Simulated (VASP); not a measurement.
Calculation: AM05 GGA, VASP's PBE PAW potentials (set 64) (plane waves; VASP).

Input for VASP

### POSCAR
```
VN
1
    0.0000000000     2.0550775076     2.0550775076
    2.0550775076     0.0000000000     2.0550775076
    2.0550775076     2.0550775076     0.0000000000
V N
1 1
Direct
  0.0000000000   0.0000000000   0.0000000000
  0.5000000000   0.5000000000   0.5000000000
```

INCAR:
```
! general
SYSTEM  = VN
PREC    = Accurate
ENCUT   = 520
LREAL   = .FALSE.
LASPH   = .TRUE.

! electronic loop
EDIFF   = 1E-7
NELM    = 100
ALGO    = Normal
LMAXMIX = 4

! smearing
ISMEAR  = 1
SIGMA   = 0.1

! functional
GGA     = AM

! ions
ISIF    = 2

! output
LWAVE   = .FALSE.
LCHARG  = .FALSE.
```

### KPOINTS
```
Automatic mesh
0
Gamma
15 15 15
0 0 0
```

POTCAR, in this order: V_sv N (PBE.64 set). Program: vasp_std.

The resulting files:

OUTCAR:
```
 ion  position               nearest neighbor table
   1  0.000  0.000  0.000-   2 2.06   2 2.06   2 2.06   2 2.06   2 2.06   2 2.06
   2  0.500  0.500  0.500-   1 2.06   1 2.06   1 2.06   1 2.06   1 2.06   1 2.06
  LATTYP: Found a face centered cubic cell.
 ALAT       =     4.1101550152
 Subroutine PRICEL returns:
 Original cell was already a primitive cell.
 Subroutine GETGRP returns: Found 48 space group operations
The static configuration has the point symmetry O_h .
The dynamic configuration has the point symmetry O_h .
 Subroutine INISYM returns: Found 48 space group operations
 Subroutine IBZKPT returns following result:
 Found    120 irreducible k-points:

 Following reciprocal coordinates:
            Coordinates               Weight
  0.000000  0.000000  0.000000      1.000000
  0.066667  0.000000  0.000000      8.000000
  0.133333  0.000000  0.000000      8.000000
  0.200000  0.000000  0.000000      8.000000
  0.266667  0.000000  0.000000      8.000000
  0.333333  0.000000  0.000000      8.000000
  0.400000  0.000000  0.000000      8.000000
  0.466667  0.000000  0.000000      8.000000
  0.066667  0.066667  0.000000      6.000000
  0.133333  0.066667  0.000000     24.000000
  0.200000  0.066667  0.000000     24.000000
  0.266667  0.066667  0.000000     24.000000
  0.333333  0.066667  0.000000     24.000000
  0.400000  0.066667  0.000000     24.000000
  0.466667  0.066667  0.000000     24.000000
 -0.466667  0.066667  0.000000     24.000000
 -0.400000  0.066667  0.000000     24.000000
 -0.333333  0.066667  0.000000     24.000000
 -0.266667  0.066667  0.000000     24.000000
 -0.200000  0.066667  0.000000     24.000000
 -0.133333  0.066667  0.000000     24.000000
 -0.066667  0.066667  0.000000     12.000000
  0.133333  0.133333  0.000000      6.000000
  0.200000  0.133333  0.000000     24.000000
...
```

### OSZICAR
```
       N       E                     dE             d eps       ncg     rms          rms(c)
DAV:   1     0.147639605711E+03    0.14764E+03   -0.10106E+04  3120   0.158E+03
DAV:   2    -0.175881576480E+02   -0.16523E+03   -0.15968E+03  3350   0.425E+02
DAV:   3    -0.250988814866E+02   -0.75107E+01   -0.74261E+01  3417   0.931E+01
DAV:   4    -0.252035637504E+02   -0.10468E+00   -0.10395E+00  3585   0.106E+01
DAV:   5    -0.252048681498E+02   -0.13044E-02   -0.13043E-02  3469   0.106E+00    0.312E+01
DAV:   6    -0.211839234899E+02    0.40209E+01   -0.31735E+01  3968   0.733E+01    0.966E+00
DAV:   7    -0.202158597506E+02    0.96806E+00   -0.79690E+00  3641   0.359E+01    0.991E+00
DAV:   8    -0.201229435186E+02    0.92916E-01   -0.10863E+00  3337   0.158E+01    0.252E+00
DAV:   9    -0.200641846850E+02    0.58759E-01   -0.15215E-01  3685   0.597E+00    0.364E-01
DAV:  10    -0.200638362559E+02    0.34843E-03   -0.87298E-03  3220   0.115E+00    0.286E-01
DAV:  11    -0.200635813256E+02    0.25493E-03   -0.62330E-04  3281   0.359E-01    0.432E-02
DAV:  12    -0.200635873802E+02   -0.60546E-05   -0.23472E-05  3190   0.613E-02    0.209E-02
DAV:  13    -0.200635845046E+02    0.28756E-05   -0.71805E-06  3630   0.392E-02    0.212E-03
DAV:  14    -0.200635844565E+02    0.48059E-07   -0.23990E-07  2811   0.541E-03
   1 F= -.20063584E+02 E0= -.20063111E+02  d E =-.141930E-02
```

### OUTCAR
```
------------------------ aborting loop because EDIFF is reached ----------------------------------------
  FORCE on cell =-STRESS in cart. coord.  units (eV):
  Direction    XX          YY          ZZ          XY          YZ          ZX
  --------------------------------------------------------------------------------------
  Total       -1.0304688     -1.0304688     -1.0304688     -0.0000000      0.0000000      0.0000000
  in kB      -95.1110129    -95.1110129    -95.1110129     -0.0000000      0.0000000      0.0000000
  external PRESSURE =     -95.1110129 kB  Pullay stress =       0.0000000 kB
  volume of cell :       17.36
      direct lattice vectors                 reciprocal lattice vectors
     0.000000000  2.055077508  2.055077508    -0.243299826  0.243299826  0.243299826
     2.055077508  0.000000000  2.055077508     0.243299826 -0.243299826  0.243299826
     2.055077508  2.055077508  0.000000000     0.243299826  0.243299826 -0.243299826
  FREE ENERGIE OF THE ION-ELECTRON SYSTEM (eV)
  ---------------------------------------------------
  free  energy   TOTEN  =       -20.0635844565 eV

  energy  without entropy=      -20.0621651599  energy(sigma->0) =      -20.06311136
```
(Selected blocks of OUTCAR.)

The compound is VN in the rock salt structure, which distorts at low temperature. This cell is one point of a volume scan, at 1.03 of the reference volume. The run is not spin-polarised, so no magnetic state was tried. VASP warned that the highest band is occupied, so more bands are needed.
